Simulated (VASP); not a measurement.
Input and output of a VASP PBEsol single-point calculation on SiPbO$_{3}$ (cubic perovskite)

INCAR

```
ISIF = 2
NELM = 120
LCHARG = .TRUE.
PREC = Accurate
SIGMA = 0.01
EDIFF = 1E-7
ISMEAR = 0
LREAL = .FALSE.
GGA = PS
LWAVE = .FALSE.
ENCUT = 520
LELF = .TRUE.
NBANDS = 26
NSW = 0
IBRION = -1
LASPH = .TRUE.
```

KPOINTS

```
KPOINTS created by Atomic Simulation Environment
0
Gamma
8 8 8
0 0 0
```

KPOINTS_OPT

```
special points
4
Reciprocal
0.0000000000 0.0000000000 0.0000000000 1
0.0000000000 0.5000000000 0.0000000000 1
0.5000000000 0.5000000000 0.0000000000 1
0.5000000000 0.5000000000 0.5000000000 1
```

POSCAR

```
Pb Si O
 1.0000000000000000
     3.7101437655615772   -0.0000000000000000    0.0000000000000000
    -0.0000000000000000    3.7101437655615772   -0.0000000000000000
     0.0000000000000000   -0.0000000000000000    3.7101437655615772
 Pb  Si  O
   1   1   3
Cartesian
 -0.0000000000000000  0.0000000000000000  0.0000000000000000
  1.8550718827807886  1.8550718827807886  1.8550718827807886
  1.8550718827807886  1.8550718827807886 -0.0000000000000000
  1.8550718827807886 -0.0000000000000000  1.8550718827807886
 -0.0000000000000000  1.8550718827807886  1.8550718827807886
```

VASP ran with the recommended PBE PAW datasets (36 valence electrons in the cell).

Command

```
mpirun -np 1 vasp_std
```

OSZICAR

```
N       E                     dE             d eps       ncg     rms          rms(c)
DAV:   1     0.362246019283E+03    0.36225E+03   -0.18229E+04  1836   0.162E+03
DAV:   2    -0.609394972169E+01   -0.36834E+03   -0.34627E+03  2060   0.432E+02
DAV:   3    -0.377882209149E+02   -0.31694E+02   -0.31292E+02  2282   0.136E+02
DAV:   4    -0.386705063672E+02   -0.88229E+00   -0.87925E+00  2326   0.228E+01
DAV:   5    -0.386924726174E+02   -0.21966E-01   -0.21961E-01  2464   0.373E+00    0.128E+01
DAV:   6    -0.349376137847E+02    0.37549E+01   -0.11772E+01  2554   0.288E+01    0.506E+00
DAV:   7    -0.349406270587E+02   -0.30133E-02   -0.70438E-01  2042   0.503E+00    0.239E+00
DAV:   8    -0.349121448321E+02    0.28482E-01   -0.71409E-02  2254   0.243E+00    0.524E-01
DAV:   9    -0.349090143447E+02    0.31305E-02   -0.10117E-02  2922   0.106E+00    0.228E-01
DAV:  10    -0.349091246674E+02   -0.11032E-03   -0.13940E-03  2018   0.255E-01    0.629E-02
DAV:  11    -0.349091363002E+02   -0.11633E-04   -0.10814E-04  2590   0.107E-01    0.102E-02
DAV:  12    -0.349091354553E+02    0.84494E-06   -0.36505E-06  2276   0.160E-02    0.574E-03
DAV:  13    -0.349091352064E+02    0.24892E-06   -0.33591E-07  2030   0.495E-03    0.127E-03
DAV:  14    -0.349091351036E+02    0.10281E-06   -0.69056E-08  1140   0.354E-03    0.156E-04
DAV:  15    -0.349091351303E+02   -0.26765E-07   -0.40163E-08  1096   0.160E-03
   1 F= -.34909135E+02 E0= -.34909135E+02  d E =-.773696E-47
       N       E                     dE             ncg
DAV:   1     0.287840793149E+04   -0.27106E+04      216
DAV:   2     0.153391430781E+04   -0.13445E+04      224
DAV:   3     0.141366391747E+04   -0.12025E+03      262
DAV:   4     0.141000341904E+04   -0.36605E+01      260
DAV:   5     0.140992002409E+04   -0.83395E-01      256
DAV:   6     0.140991571671E+04   -0.43074E-02      304
DAV:   7     0.140991568401E+04   -0.32697E-04      256
DAV:   8     0.140991568233E+04   -0.16824E-05      278
DAV:   9     0.140991568220E+04   -0.13124E-06      192
DAV:  10     0.140991568220E+04   -0.12883E-08      148
```

From OUTCAR

```
k-points           NKPTS =     35   k-points in BZ     NKDIM =     35   number of bands    NBANDS=     26

   NELECT =      36.0000    total number of electrons

   dimension x,y,z NGX =    28 NGY =   28 NGZ =   28
   dimension x,y,z NGXF=    56 NGYF=   56 NGZF=   56

  energy-cutoff  :      520.00
  volume of cell :       51.07
      direct lattice vectors                 reciprocal lattice vectors
     3.710143766  0.000000000  0.000000000     0.269531334  0.000000000  0.000000000
     0.000000000  3.710143766  0.000000000     0.000000000  0.269531334  0.000000000
     0.000000000  0.000000000  3.710143766     0.000000000  0.000000000  0.269531334

 k-points in reciprocal lattice and weights: KPOINTS created by Atomic Simulation Env
   0.00000000  0.00000000  0.00000000       0.002
   0.12500000  0.00000000  0.00000000       0.012
   0.25000000  0.00000000  0.00000000       0.012
   0.37500000  0.00000000  0.00000000       0.012
   0.50000000  0.00000000  0.00000000       0.006
   0.12500000  0.12500000  0.00000000       0.023
   0.25000000  0.12500000  0.00000000       0.047
   0.37500000  0.12500000  0.00000000       0.047
   ...

 E-fermi :   8.8063

 k-point     1 :       0.0000    0.0000    0.0000
  band No.  band energies     occupation
      1     -12.1718      2.00000
      2      -8.9091      2.00000
      3      -8.9091      2.00000
      4      -6.5214      2.00000
      5      -6.5214      2.00000
      6      -6.5214      2.00000
      7      -6.3572      2.00000
      8      -6.3572      2.00000
      9       0.8121      2.00000
     10       0.8121      2.00000
     11       0.8121      2.00000
     12       2.9970      2.00000
     13       6.3646      2.00000
     14       6.3646      2.00000
     15       6.3646      2.00000
     16       6.4244      2.00000
     17       6.4244      2.00000
     18       6.4244      2.00000
     19      10.2379      0.00000
     20      17.6634      0.00000
     21      17.6634      0.00000
     22      17.6634      0.00000
     23      19.0087      0.00000
     24      19.0087      0.00000
     25      19.0088      0.00000
     26      19.1386      0.00000

 k-point     2 :       0.1250    0.0000    0.0000
  band No.  band energies     occupation
      1     -12.0738      2.00000
      2      -9.0215      2.00000
      3      -8.8734      2.00000
      4      -6.5411      2.00000
      5      -6.5411      2.00000
      6      -6.5203      2.00000
      7      -6.4058      2.00000
      8      -6.3663      2.00000
      9       0.6748      2.00000
     10       0.9174      2.00000
     11       0.9174      2.00000
     12       3.0921      2.00000
     13       6.1939      2.00000
     14       6.1939      2.00000
     15       6.3615      2.00000
     16       6.3956      2.00000
     17       6.4617      2.00000
     18       6.4617      2.00000
     19      10.7540      0.00000
     20      16.3305      0.00000
     21      17.1952      0.00000
     22      17.1952      0.00000
     23      19.0190      0.00000
     24      19.4076      0.00000
     25      19.6235      0.00000
     26      19.6235      0.00000

 k-point     3 :       0.2500    0.0000    0.0000
  band No.  band energies     occupation
      1     -11.7951      2.00000
      2      -9.3463      2.00000
      3      -8.7810      2.00000
      4      -6.5878      2.00000
      5      -6.5878      2.00000
      6      -6.5293      2.00000
      7      -6.5177      2.00000
      8      -6.3784      2.00000
      9       0.5516      2.00000
     10       1.1969      2.00000
     11       1.1969      2.00000
     12       2.8527      2.00000
     13       5.7129      2.00000
     14       5.7129      2.00000
     15       6.3284      2.00000
     16       6.6125      2.00000
     17       6.6125      2.00000
     18       6.8888      2.00000
     19      11.9305      0.00000
     20      14.4374      0.00000
     21      16.5239      0.00000
     22      16.5239      0.00000
     23      19.0444      0.00000
     24      20.1285      0.00000
     25      20.6101      0.00000
     26      20.8073      0.00000

 k-point     4 :       0.3750    0.0000    0.0000
  band No.  band energies     occupation
      1     -11.4003      2.00000
      2      -9.8013      2.00000
      3      -8.6772      2.00000
      4      -6.6635      2.00000
      5      -6.6333      2.00000
      6      -6.6333      2.00000
      7      -6.5150      2.00000
      8      -6.3778      2.00000
      9       0.6888      2.00000
     10       1.5294      2.00000
     11       1.5294      2.00000
     12       2.2083      2.00000
     13       5.1915      2.00000
     14       5.1915      2.00000
     15       6.2644      2.00000
     16       6.7735      2.00000
     17       6.7735      2.00000
     18       7.9840      2.00000
     19      12.6876      0.00000
     20      13.2678      0.00000
     21      16.0243      0.00000
     22      16.0243      0.00000
     23      19.0708      0.00000
     24      19.4982      0.00000
     25      21.0090      0.00000
     26      21.3335      0.00000

 k-point     5 :       0.5000    0.0000    0.0000
  band No.  band energies     occupation
      1     -11.1411      2.00000
      2     -10.0891      2.00000
      3      -8.6307      2.00000
      4      -6.7232      2.00000
      5      -6.6518      2.00000
      6      -6.6518      2.00000
      7      -6.5139      2.00000
      8      -6.3744      2.00000
      9       0.9034      2.00000
     10       1.6918      2.00000
     11       1.6918      2.00000
     12       1.7801      2.00000
     13       4.9543      2.00000
     14       4.9543      2.00000
     15       6.2387      2.00000
     16       6.8430      2.00000
     17       6.8430      2.00000
     18       8.7073      2.00000
     19      11.8085      0.00000
     20      13.9516      0.00000
     21      15.8379      0.00000
     22      15.8379      0.00000
     23      18.6483      0.00000
     24      19.0822      0.00000
     25      21.4590      0.00000
     26      21.5733      0.00000

 k-point     6 :       0.1250    0.1250    0.0000
  band No.  band energies     occupation
      1     -11.9778      2.00000
      2      -9.0499      2.00000
      3      -8.9243      2.00000
      4      -6.5706      2.00000
      5      -6.5426      2.00000
      6      -6.5365      2.00000
      7      -6.4045      2.00000
      8      -6.3905      2.00000
      9       0.3475      2.00000
     10       1.0168      2.00000
     11       1.3114      2.00000
     12       2.9627      2.00000
     13       5.9894      2.00000
     14       6.2155      2.00000
     15       6.2316      2.00000
     16       6.3160      2.00000
     17       6.5734      2.00000
     18       6.6561      2.00000
     19      11.1620      0.00000
     20      15.9678      0.00000
     21      16.4344      0.00000
     22      16.8489      0.00000
     23      19.3249      0.00000
     24      19.4868      0.00000
     25      19.6007      0.00000
     26      20.4327      0.00000

 k-point     7 :       0.2500    0.1250    0.0000
  band No.  band energies     occupation
      1     -11.7052      2.00000
      2      -9.3332      2.00000
      3      -8.8809      2.00000
      4      -6.6261      2.00000
      5      -6.5855      2.00000
      6      -6.5354      2.00000
      7      -6.4689      2.00000
      8      -6.3931      2.00000
      9       0.1586      2.00000
     10       1.2797      2.00000
     11       1.7124      2.00000
     12       2.5460      2.00000
     13       5.6029      2.00000
     14       5.7890      2.00000
     15       6.2583      2.00000
     16       6.4382      2.00000
     17       6.6391      2.00000
     18       7.2467      2.00000
     19      12.1925      0.00000
     20      14.4109      0.00000
     21      16.0178      0.00000
     22      16.2619      0.00000
     23      19.4168      0.00000
     24      19.8015      0.00000
     25      20.5044      0.00000
     26      20.9823      0.00000

 k-point     8 :       0.3750    0.1250    0.0000
  band No.  band energies     occupation
      1     -11.3194      2.00000
      2      -9.7696      2.00000
      3      -8.8034      2.00000
      4      -6.6795      2.00000
      5      -6.6298      2.00000
      6      -6.5372      2.00000
      7      -6.5319      2.00000
      8      -6.3907      2.00000
      9       0.3063      2.00000
     10       1.4346      2.00000
     11       1.5898      2.00000
     12       2.5461      2.00000
     13       5.0813      2.00000
     14       5.2892      2.00000
     15       6.4361      2.00000
     16       6.6108      2.00000
     17       6.6111      2.00000
     18       8.1207      2.00000
     19      12.9259      0.00000
     20      13.4530      0.00000
     21      15.7206      0.00000
     22      15.7869      0.00000
     23      19.2767      0.00000
     24      19.3106      0.00000
     25      20.6789      0.00000
     26      21.4319      0.00000

 ...

  Total       -0.2045258     -0.2045258     -0.2045258      0.0000000      0.0000000      0.0000000
  in kB       -6.4163281     -6.4163281     -6.4163281      0.0000000      0.0000000      0.0000000
  external PRESSURE =      -6.4163281 kB  Pullay stress =       0.0000000 kB

 POSITION                                       TOTAL-FORCE (eV/Angst)
 -----------------------------------------------------------------------------------
      0.00000      0.00000      0.00000         0.000000      0.000000      0.000000
      1.85507      1.85507      1.85507         0.000000      0.000000      0.000000
      1.85507      1.85507      0.00000         0.000000      0.000000      0.000000
      1.85507      0.00000      1.85507         0.000000      0.000000      0.000000
      0.00000      1.85507      1.85507         0.000000      0.000000      0.000000
 -----------------------------------------------------------------------------------
    total drift:                                0.000000      0.000000      0.000000

  FREE ENERGIE OF THE ION-ELECTRON SYSTEM (eV)
  ---------------------------------------------------
  free  energy   TOTEN  =       -34.9091351303 eV

  energy  without entropy=      -34.9091351303  energy(sigma->0) =      -34.90913513
```

- gap between bands v and c: 1.53 eV
- least direct gap: 3.10 eV
- pressure: -0.6 GPa

Band v is the last that the valence electrons fill when counted band by band, and c is the next.

The run took about 29 s on one core of a shared host (Intel Xeon Platinum 8488C) and held 0.21 GiB at most.
